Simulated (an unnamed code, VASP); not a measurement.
# Pt16Cl (Cl/Pt(100)) in two plane-wave programs

Aim: how closely do two programs agree when they are given the same cell, functional and k mesh? Of the first pair: The structure shown is the start of the unnamed-code relaxation below; VASP solves that cell, so the two are compared at the walk's first step.

Calculated with the unnamed code; plane waves, with VASP 6.6.1 beside it; PBE.

### Step 1. Set-up

The cell holds 17 atoms: 16 Pt and 1 Cl. Cell: a = 5.544 Å, b = 5.544 Å, c = 25.411 Å, α = 90.0°, β = 90.0°, γ = 90.0°. Vacuum lies along c.

### Step 2. The unnamed code: relaxation, PBE

The unnamed code runs on its default PAW (the set named soft_2) files.

The two programs are compared at the cell with which this relaxation starts, whose forces are those of its first step.

input.yaml reads:

```yaml
crystal:
  lattice:
    - [5.5437171646, 0.0, 0.0]
    - [0.0, 5.5437171646, 0.0]
    - [0.0, 0.0, 25.4108260328]
  atoms:
    - { symbol: Pt, position: [0.25, 0.25, 0.3541797495] }
    - { symbol: Pt, position: [0.0, 0.0, 0.4313122283] }
    - { symbol: Pt, position: [0.25, 0.25, 0.5102178985] }
    - { symbol: Pt, position: [0.0, 0.0, 0.5878791136] }
    - { symbol: Pt, position: [0.25, 0.75, 0.3541797495] }
    - { symbol: Pt, position: [0.0, 0.5, 0.4313122283] }
    - { symbol: Pt, position: [0.25, 0.75, 0.5102178985] }
    - { symbol: Pt, position: [0.0, 0.5, 0.5878791136] }
    - { symbol: Pt, position: [0.75, 0.25, 0.3541797495] }
    - { symbol: Pt, position: [0.5, 0.0, 0.4313122283] }
    - { symbol: Pt, position: [0.75, 0.25, 0.5102178985] }
    - { symbol: Pt, position: [0.5, 0.0, 0.5878791136] }
    - { symbol: Pt, position: [0.75, 0.75, 0.3541797495] }
    - { symbol: Pt, position: [0.5, 0.5, 0.4313122283] }
    - { symbol: Pt, position: [0.75, 0.75, 0.5102178985] }
    - { symbol: Pt, position: [0.5, 0.5, 0.5878791136] }
    - { symbol: Cl, position: [0.25, 0.25, 0.6458202505] }
kpoints:
  mp_grid: { grid: [6, 6, 1] }
hamiltonian:
  xc: pbe
scf:
  occupations: { method: fermi_dirac, width: 0.1 }
  convergence: { dr2_threshold: 1.0e-08 }
efield:
  axis: 3
  dipole_correction: true
  ramp_position: 0.97
  ramp_width: 0.06
relax:
  f_tol: 0.02
  max_steps: 60
  constraints: [{ sites: [0, 1, 4, 5, 8, 9, 12, 13] }]
output:
  dos: { projected: true, e_range: [-8, 4] }
  write_potential: true
  write_density: true
  volumetric_format: npy
  elf: true
```

On the command line:

```sh
$ dft run input.yaml --threads 4 --pin off --max-ram 16384MiB --backend cpu --events-out ev --progress --plain --runs-dir out
```

Numbers of over 12 decimals in the logs are rounded to 6 here.

What it wrote:

```text
Engine: dft, aarch64-unknown-linux-gnu
Pseudopotentials: kind: paw
Pseudopotential: Pt, paw, valence charge 18, recommended cutoff 420 eV (normal), Pt.paw
Pseudopotential: Cl, paw, valence charge 7, recommended cutoff 420 eV (normal), Cl.paw
Functional definition: PBE
  parameter kappa = 0.804
  parameter beta = 0.066725
  exchange = pbe_x(kappa = kappa, mu = beta*pi^2/3)
  correlation = pbe_c(beta = beta)
Crystal: 17 atoms, lattice volume = 780.946 Å³
Basis set: ecut = 420 eV, 15313 PW (Γ), exchange–correlation on 80×80×360 points (8 copies of the dense FFT grid, shifted against one another)
Bands: 177, of which v1, the nominal top of the filled ones, is band 148 counted from 1 (147 counted from 0)
Symmetry: 8 space group operations
Space group: P4mm (ITA 99), of the structure as read, at distance tolerance 9.2e-5 Å
k-points: 10 of 36
Non-local potential: Pt, projectors of the file, l = 0: 3, l = 1: 2, l = 2: 2, l = 3: 1
Non-local potential: Cl, projectors of the file, l = 0: 2, l = 1: 2, l = 2: 2
PAW form: soft (Blöchl's): semilocal exchange-correlation on the pseudo side does not see the compensation charge
PAW one-centre angular grid: Pt, 590 points (default); XC on 64 Gauss nodes
PAW one-centre angular grid: Cl, 110 points (default); XC on 64 Gauss nodes
Initial density: superposition of atomic densities (neutral atoms: chi_scale 0, normalization atom), corrected by the library's trained network
Initial wavefunctions: pseudopotential atomic-orbital guess
Functional: x = pbe(κ = 0.804, μ = 0.219515), c = pbe(β = 0.066725)
SCF iter   1: F=—  HF=-201442.557779 eV  |F-HF|=—  |Δ(HF+E_count)|=         —  Δρ=1.49e-2  dr2=3.18e1  ethr=1.77e-3  p=0.009 e·Å  D=2.09e-3 V/Å  ΔV_dip=-0.05 eV  dr2_dipole=1.17e1  V_vac-E_F(+/−)=4.97/5.03 eV  ⟨swp⟩=7.4  Hψ=7574  notcnv=0  defer=80
efield: sawtooth ramp at fractional position 0.9700 (set: `efield.ramp_position`, or a place that a band, a saddle search or an elastic batch's reference lends), width 0.0600; the density the first Hamiltonian is built on has a dipole p = 0.009 e·Å; the dipole correction subtracts the counter field D = 2.09e-3 V/Å, which shifts the + side's vacuum level by -0.05 eV against the − side's; the planar-averaged density in the ramp window peaks in size at 5.5e-6 e/Å³
preconditioner: auto → LDOS  [metal: Δε(μ)=0.004 eV  Ē_g=7.315 eV  σ=0.100 eV  W_gap=0.01  n_scr=150 (ndim 8)  ℏωp=17.2 eV  f_vac=0.613  D(μ)=27.64/eV (n_scr^D=192)  β→1.0]
SCF iter   2: F=—  HF=-201442.148552 eV  |F-HF|=—  |Δ(HF+E_count)|=   4.09e-1  Δρ=4.19e-3  dr2=6.82e-1  ethr=1.77e-3  p=0.121 e·Å  D=2.81e-2 V/Å  ΔV_dip=-0.71 eV  dr2_dipole=1.55e-1  V_vac-E_F(+/−)=4.98/5.69 eV  ⟨swp⟩=2.0  Hψ=2108  notcnv=0  defer=127
SCF iter   3: F=—  HF=-201442.167523 eV  |F-HF|=—  |Δ(HF+E_count)|=   1.90e-2  Δρ=2.81e-3  dr2=2.01e-1  ethr=2.31e-4  p=0.105 e·Å  D=2.42e-2 V/Å  ΔV_dip=-0.62 eV  dr2_dipole=1.42e-2  V_vac-E_F(+/−)=4.91/5.53 eV  ⟨swp⟩=2.1  Hψ=2571  notcnv=0  defer=128
SCF iter   4: F=—  HF=-201442.134387 eV  |F-HF|=—  |Δ(HF+E_count)|=   3.31e-2  Δρ=5.69e-4  dr2=5.25e-3  ethr=6.80e-5  p=0.122 e·Å  D=2.83e-2 V/Å  ΔV_dip=-0.72 eV  dr2_dipole=8.11e-5  V_vac-E_F(+/−)=4.95/5.67 eV  ⟨swp⟩=2.0  Hψ=2604  notcnv=0  defer=128
SCF iter   5: F=—  HF=-201442.133591 eV  |F-HF|=—  |Δ(HF+E_count)|=   7.96e-4  Δρ=2.37e-4  dr2=9.13e-4  ethr=1.78e-6  p=0.122 e·Å  D=2.82e-2 V/Å  ΔV_dip=-0.72 eV  dr2_dipole=2.95e-6  V_vac-E_F(+/−)=4.94/5.66 eV  ⟨swp⟩=2.9  Hψ=3180  notcnv=0  defer=128
SCF iter   6: F=—  HF=-201442.133717 eV  |F-HF|=—  |Δ(HF+E_count)|=   1.26e-4  Δρ=1.35e-4  dr2=3.20e-4  ethr=3.09e-7  p=0.122 e·Å  D=2.83e-2 V/Å  ΔV_dip=-0.72 eV  dr2_dipole=9.75e-6  V_vac-E_F(+/−)=4.95/5.66 eV  ⟨swp⟩=2.0  Hψ=2285  notcnv=0  defer=128
SCF iter   7: F=—  HF=-201442.133704 eV  |F-HF|=—  |Δ(HF+E_count)|=   1.30e-5  Δρ=6.86e-5  dr2=8.39e-5  ethr=1.09e-7  p=0.123 e·Å  D=2.84e-2 V/Å  ΔV_dip=-0.72 eV  dr2_dipole=4.65e-9  V_vac-E_F(+/−)=4.95/5.67 eV  ⟨swp⟩=1.8  Hψ=2089  notcnv=0  defer=128
SCF iter   8: F=—  HF=-201442.133740 eV  |F-HF|=—  |Δ(HF+E_count)|=   3.67e-5  Δρ=2.04e-5  dr2=1.45e-5  ethr=2.84e-8  p=0.123 e·Å  D=2.84e-2 V/Å  ΔV_dip=-0.72 eV  dr2_dipole=1.69e-6  V_vac-E_F(+/−)=4.95/5.67 eV  ⟨swp⟩=2.0  Hψ=2339  notcnv=0  defer=128
SCF iter   9: F=—  HF=-201442.132950 eV  |F-HF|=—  |Δ(HF+E_count)|=   7.90e-4  Δρ=9.35e-6  dr2=1.84e-6  ethr=4.91e-9  p=0.123 e·Å  D=2.84e-2 V/Å  ΔV_dip=-0.72 eV  dr2_dipole=6.86e-9  V_vac-E_F(+/−)=4.95/5.67 eV  ⟨swp⟩=2.0  Hψ=2519  notcnv=0  defer=127
SCF iter  10: F=—  HF=-201442.132951 eV  |F-HF|=—  |Δ(HF+E_count)|=   8.33e-7  Δρ=4.97e-6  dr2=6.29e-7  ethr=6.23e-10  p=0.123 e·Å  D=2.84e-2 V/Å  ΔV_dip=-0.72 eV  dr2_dipole=1.88e-9  V_vac-E_F(+/−)=4.95/5.67 eV  ⟨swp⟩=2.0  Hψ=2482  notcnv=0  defer=127
[...]
atom   7  Pt     0.00000000     0.00000000     0.00202047
  atom   8  Pt    -0.00468155     0.00468155    -0.00418296
  atom   9  Pt     0.00000000     0.00000000    -0.02034200
  atom  10  Pt     0.06797250    -0.06797250     0.08858316
  atom  11  Pt    -0.00000000     0.00000000     0.00202047
  atom  12  Pt     0.00468155    -0.00468155    -0.00418296
  atom  13  Pt     0.00000000     0.00000000    -0.02566252
  atom  14  Pt     0.06797250     0.06797250     0.08858316
  atom  15  Pt     0.00000000     0.00000000    -0.00006968
  atom  16  Pt     0.00468155     0.00468155    -0.00418296
  atom  17  Cl    -0.00000000     0.00000000     0.01236011
  max |Σ_I F_I| component: 1.14e-5 eV/Å
--- Band table (eV; the first three rows and the last of 10) ---
  k-point 0: bands = [... 144 lower, 3.8370, 3.9450, 3.9450, 4.1961, 4.2646, 4.2680, 4.7139, 4.7922, ... 25 higher]
  k-point 1: bands = [... 144 lower, 3.6969, 3.7459, 3.8214, 3.9214, 3.9391, 4.0126, 4.2434, 4.3339, ... 25 higher]
  k-point 2: bands = [... 144 lower, 3.6126, 3.6585, 3.7312, 3.7532, 3.8270, 3.8881, 3.9405, 3.9890, ... 25 higher]
  k-point 9: bands = [... 144 lower, 2.8237, 3.1384, 3.1384, 3.5864, 3.7651, 3.7999, 3.7999, 3.8130, ... 25 higher]
--- Relaxed structure (6 steps of the walk, 6 accepted, 0 SCFs on fresh bases) ---
  F+E_penalty+E_count = -201442.40539289 eV   max|allowed force component| = 1.236e-2 eV/Å
  atoms:
    - { symbol: Pt, position: [0.25, 0.25, 0.3541797495] }
    - { symbol: Pt, position: [0.0, 0.0, 0.4313122283] }
    - { symbol: Pt, position: [0.25, 0.25, 0.509815] }
    - { symbol: Pt, position: [-0.00451686, -0.00451686, 0.589284] }
    - { symbol: Pt, position: [0.25, 0.75, 0.3541797495] }
    - { symbol: Pt, position: [0.0, 0.5, 0.4313122283] }
    - { symbol: Pt, position: [0.25, 0.75, 0.509261] }
    - { symbol: Pt, position: [-0.00451686, 0.504517, 0.589284] }
    - { symbol: Pt, position: [0.75, 0.25, 0.3541797495] }
    - { symbol: Pt, position: [0.5, 0.0, 0.4313122283] }
    - { symbol: Pt, position: [0.75, 0.25, 0.509261] }
    - { symbol: Pt, position: [0.504517, -0.00451686, 0.589284] }
    - { symbol: Pt, position: [0.75, 0.75, 0.3541797495] }
    - { symbol: Pt, position: [0.5, 0.5, 0.4313122283] }
    - { symbol: Pt, position: [0.75, 0.75, 0.513355] }
    - { symbol: Pt, position: [0.504517, 0.504517, 0.589284] }
    - { symbol: Cl, position: [0.25, 0.25, 0.655180] }
```

Elapsed: 4.8 min, on 4 threads of Arm Neoverse V1, shared host; peak memory 3.4 GiB.

### Step 3. VASP: single point, PBE, start cell, pair 1

The same cell, functional, mesh and smearing now go to VASP, with its own data sets.

Lines of VASP's logs that name or quote its potential files are left out.

INCAR reads:

```
SYSTEM = Pt16Cl
PREC = Accurate
ENCUT = 400
EDIFF = 1E-06
NELM = 120
ISMEAR = -1
SIGMA = 0.1
LREAL = .FALSE.
ALGO = Normal
GGA = PE
NBANDS = 103
LASPH = .TRUE.
LORBIT = 11
LWAVE = .FALSE.
LCHARG = .FALSE.
ISIF = 2
LDIPOL = .TRUE.
IDIPOL = 3
DIPOL = 0.5 0.5 0.481
LVHAR = .TRUE.
GGA_COMPAT = .FALSE.
NELMDL = -8
KPAR = 4
```

POSCAR reads:

```
Pt16Cl
1.0
    5.5437171646      0.0000000000      0.0000000000
    0.0000000000      5.5437171646      0.0000000000
    0.0000000000      0.0000000000     25.4108260328
Pt Cl
16 1
Direct
    0.2499999475      0.2499999475      0.3541797495
    0.9999999098      0.9999999098      0.4313122283
    0.2499999475      0.2499999475      0.5102178884
    0.9999999098      0.9999999098      0.5878791182
    0.2499999475      0.7499999475      0.3541797495
    0.9999999098      0.4999999852      0.4313122283
    0.2499999475      0.7499999475      0.5102178884
    0.9999999098      0.4999999852      0.5878791182
    0.7499999475      0.2499999475      0.3541797495
    0.4999999852      0.9999999098      0.4313122283
    0.7499999475      0.2499999475      0.5102178884
    0.4999999852      0.9999999098      0.5878791182
    0.7499999475      0.7499999475      0.3541797495
    0.4999999852      0.4999999852      0.4313122283
    0.7499999475      0.7499999475      0.5102178884
    0.4999999852      0.4999999852      0.5878791182
    0.2499999475      0.2499999475      0.6458202492
```

KPOINTS reads:

```
Automatic mesh
0
Gamma
6 6 1
0 0 0
```

The projector-augmented-wave data sets are Pt and Cl (PBE family, release 64).

On the command line:

```sh
$ mpirun -np 4 vasp_std
```

What it wrote:

```text
[banner, memory and clock lines left out]
running    4 mpi-ranks, on    1 nodes
 distrk:  each k-point on    1 cores,    4 groups
 distr:  one band on    1 cores,    1 groups

 POSCAR found type information on POSCAR PtCl
 POSCAR found :  2 types and      17 ions
|                                                                             |
|               ----> ADVICE to this user running VASP <----                  |
|                                                                             |
|     You have a (more or less) 'large supercell' and for larger cells it     |
|     might be more efficient to use real-space projection operators.         |
|     Therefore, try LREAL= Auto in the INCAR file.                           |
|     Mind: For very accurate calculation, you might also keep the            |
|     reciprocal projection scheme (i.e. LREAL=.FALSE.).                      |
|                                                                             |

 LDA part: xc-table for (Slater+PW92), standard interpolation
 POSCAR, INCAR and KPOINTS ok, starting setup
 FFT: planning ... GRIDC
 FFT: planning ... GRID_SOFT
 FFT: planning ... GRID
 WAVECAR not read
 entering main loop
       N       E                     dE             d eps       ncg     rms          rms(c)
DAV:   1     0.107143376460E+04    0.10714E+04   -0.62609E+04  2060   0.111E+03
DAV:   2    -0.122043726180E+02   -0.10836E+04   -0.99641E+03  2544   0.254E+02
DAV:   3    -0.965901611495E+02   -0.84386E+02   -0.78117E+02  2416   0.681E+01
DAV:   4    -0.996045611884E+02   -0.30144E+01   -0.29449E+01  2528   0.129E+01
DAV:   5    -0.996970579122E+02   -0.92497E-01   -0.92367E-01  2586   0.230E+00
DAV:   6    -0.997008229999E+02   -0.37651E-02   -0.37626E-02  2704   0.422E-01
DAV:   7    -0.997009302546E+02   -0.10725E-03   -0.10723E-03  2626   0.712E-02
DAV:   8    -0.997009354471E+02   -0.51925E-05   -0.51912E-05  2560   0.137E-02    0.446E+01
DAV:   9    -0.105347576426E+03   -0.56466E+01   -0.26707E+01  2303   0.273E+01    0.442E+01
DAV:  10    -0.131641616482E+03   -0.26294E+02   -0.78760E+01  2739   0.607E+01    0.475E+01
DAV:  11    -0.127385092227E+03    0.42565E+01   -0.10277E+02  2553   0.545E+01    0.462E+01
DAV:  12    -0.103767601683E+03    0.23617E+02   -0.35860E+01  2374   0.263E+01    0.251E+01
DAV:  13    -0.102145616342E+03    0.16220E+01   -0.46100E+01  2265   0.321E+01    0.228E+01
DAV:  14    -0.954542751986E+02    0.66913E+01   -0.82920E+00  2291   0.163E+01    0.115E+01
[...]
DAV:  32    -0.938606018375E+02   -0.34599E-04   -0.14478E-06  1660   0.363E-03    0.796E-03
DAV:  33    -0.938606249661E+02   -0.23129E-04   -0.16604E-06  1542   0.566E-03    0.383E-03
DAV:  34    -0.938606360463E+02   -0.11080E-04   -0.65712E-07  1443   0.287E-03    0.239E-03
DAV:  35    -0.938606400112E+02   -0.39649E-05   -0.14407E-07  1347   0.112E-03    0.155E-03
DAV:  36    -0.938606436853E+02   -0.36741E-05   -0.28501E-07  1381   0.133E-03    0.132E-03
DAV:  37    -0.938606454203E+02   -0.17350E-05   -0.92376E-08  1361   0.130E-03    0.520E-04
DAV:  38    -0.938606471291E+02   -0.17087E-05   -0.11812E-07  1378   0.975E-04    0.664E-04
DAV:  39    -0.938606479163E+02   -0.78727E-06   -0.29241E-08  1314   0.536E-04
   1 F= -.93860648E+02 E0= -.93399847E+02  d E =-.921601E+00
```

OUTCAR, selected parts (step 3):

```text
ion  position               nearest neighbor table
   1  0.250  0.250  0.354-   5 2.77   9 2.77   5 2.77   9 2.77  10 2.77  14 2.77   6 2.77   2 2.77

  LATTYP: Found a simple tetragonal cell.
 ALAT       =     5.5437171646
 C/A-ratio  =     4.5837161742

 Subroutine GETGRP returns: Found  8 space group operations
 (whereof  2 operations were pure point group operations)

The static configuration has the point symmetry C_1h.
 The point group associated with its full space group is C_4v.

 Found     10 irreducible k-points:

   k-points           NKPTS =     10   k-points in BZ     NKDIM =     10   number of bands    NBANDS=    103

   dimension x,y,z NGX =    36 NGY =   36 NGZ =  168
   dimension x,y,z NGXF=    72 NGYF=   72 NGZF=  336

   ENCUT  =  400.0 eV  29.40 Ry    5.42 a.u.   9.04  9.04 41.44*2*pi/ulx,y,z

   NELECT =     167.0000    total number of electrons

 k-points in reciprocal lattice and weights: Automatic mesh
   0.00000000  0.00000000  0.00000000       0.028
   0.16666667  0.00000000  0.00000000       0.111
   0.33333333  0.00000000  0.00000000       0.111
   0.50000000  0.00000000  0.00000000       0.056
   0.16666667  0.16666667  0.00000000       0.111
   0.33333333  0.16666667  0.00000000       0.222
   0.50000000  0.16666667  0.00000000       0.111
   0.33333333  0.33333333  0.00000000       0.111
   0.50000000  0.33333333  0.00000000       0.111
   0.50000000  0.50000000  0.00000000       0.028

 dipolmoment           0.000000      0.000000     -0.124321 electrons x Angstroem

 average (electrostatic) potential at core
       1 -73.3981       2 -74.1265       3 -74.0123       4 -73.7057       5 -73.4700
       6 -74.1265       7 -74.0621       8 -73.7057       9 -73.4700      10 -74.1265
      11 -74.0621      12 -73.7057      13 -73.4723      14 -74.1265      15 -74.3026
      16 -73.7057      17 -97.9465

 E-fermi :   0.0295

 k-point     1 :       0.0000    0.0000    0.0000
  band No.  band energies     occupation
    ...
     77      -0.1543      1.72556
     78      -0.0972      1.56060
     79      -0.0492      1.37448
     80      -0.0492      1.37448
     81       0.1277      0.54506
     82       0.2483      0.20169
     83       0.2483      0.20169
     84       0.4730      0.02343
     85       0.5635      0.00955
     86       0.5699      0.00896
    ...

 k-point     2 :       0.1667    0.0000    0.0000
  band No.  band energies     occupation
    ...
     78      -0.2056      1.82611
     79      -0.1063      1.59084
     80      -0.0146      1.21727
     81       0.0001      1.14625
     82       0.0455      0.92026
     83       0.1955      0.31956
     84       0.2227      0.25307
     85       0.2404      0.21659
     86       0.3357      0.08943
     87       0.5168      0.01520
    ...

 k-point     3 :       0.3333    0.0000    0.0000
  band No.  band energies     occupation
    ...
     81      -0.0936      1.54803
     82      -0.0471      1.36530
     83       0.0241      1.02688
     84       0.0515      0.89065
     85       0.1325      0.52628
     86       0.2277      0.24233
     87       0.2460      0.20596
     88       0.3136      0.11032
     89       0.3394      0.08631
     90       1.3377      0.00000
    ...

  Total       -2.2135802     -2.2135802      4.8043092      0.0000000      0.0000000      0.0000000
  in kB       -4.5413496     -4.5413496      9.8564523      0.0000000      0.0000000      0.0000000
  external PRESSURE =       0.2579177 kB  Pullay stress =       0.0000000 kB

  energy-cutoff  :      400.00
  volume of cell :      780.95
      direct lattice vectors                 reciprocal lattice vectors
     5.543717165  0.000000000  0.000000000     0.180384383  0.000000000  0.000000000
     0.000000000  5.543717165  0.000000000     0.000000000  0.180384383  0.000000000
     0.000000000  0.000000000 25.410826033     0.000000000  0.000000000  0.039353306

 POSITION                                       TOTAL-FORCE (eV/Angst)
 -----------------------------------------------------------------------------------
      1.38593      1.38593      9.00000        -0.000000     -0.000000     -0.230493
      5.54372      5.54372     10.96000         0.023023      0.023023      0.050138
      1.38593      1.38593     12.96506        -0.000000     -0.000000     -0.866899
      5.54372      5.54372     14.93849        -0.772167     -0.772167     -0.026684
      1.38593      4.15779      9.00000        -0.000000      0.000000     -0.025780
      5.54372      2.77186     10.96000         0.023023     -0.023023      0.050138
      1.38593      4.15779     12.96506        -0.000000      0.000000     -0.578440
      5.54372      2.77186     14.93849        -0.772167      0.772167     -0.026684
      4.15779      1.38593      9.00000        -0.000000     -0.000000     -0.025780
      2.77186      5.54372     10.96000        -0.023023      0.023023      0.050138
      4.15779      1.38593     12.96506        -0.000000      0.000000     -0.578440
      2.77186      5.54372     14.93849         0.772167     -0.772167     -0.026684
      4.15779      4.15779      9.00000        -0.000000     -0.000000     -0.021544
      2.77186      2.77186     10.96000        -0.023023     -0.023023      0.050138
      4.15779      4.15779     12.96506        -0.000000     -0.000000      0.941026
      2.77186      2.77186     14.93849         0.772167      0.772167     -0.026684
      1.38593      1.38593     16.41083        -0.000000      0.000000      1.292533
 -----------------------------------------------------------------------------------
    total drift:                                0.000000      0.000000     -0.000412

  FREE ENERGIE OF THE ION-ELECTRON SYSTEM (eV)
  ---------------------------------------------------
  free  energy   TOTEN  =       -93.8606479163 eV

  energy  without entropy=      -92.9390467162  energy(sigma->0) =      -93.39984732

 vacuum level on the upper side and lower side of the slab         4.968         5.700

 total charge
# of ion       s       p       d       tot
------------------------------------------
    1        0.629   0.410   8.040   9.079
    2        0.627   0.591   8.019   9.238
    3        0.622   0.579   8.057   9.258
    4        0.602   0.476   8.096   9.174
    5        0.623   0.413   8.034   9.071
    6        0.627   0.591   8.019   9.238
    7        0.625   0.585   8.035   9.246
    8        0.602   0.476   8.096   9.174
    9        0.623   0.413   8.034   9.071
   10        0.627   0.591   8.019   9.238
   11        0.625   0.585   8.035   9.246
   12        0.602   0.476   8.096   9.174
   13        0.624   0.413   8.034   9.071
   14        0.627   0.591   8.019   9.238
   15        0.632   0.610   7.993   9.236
   16        0.602   0.476   8.096   9.174
   17        1.604   3.379   0.000   4.983
--------------------------------------------------
tot         11.526  11.655 128.725 151.906

[... 3 further parts left out ...]
```

(Continued in part 2 of 2.)

[Lines on the potential files, build, host, timing and source positions are cut from VASP's logs without a mark.]

[Logs are printed without paths, hosts, clocks, repeated set-up lines and the standing remarks that a program may print on its own settings, such as how far it seeks lower states.]

[Hosts, paths, dates, database ids (printed as entryN), source tags and the programs' standing remarks are cut or masked in the printed files.]

[VASP runs that did not converge can be left out without a line of their own.]
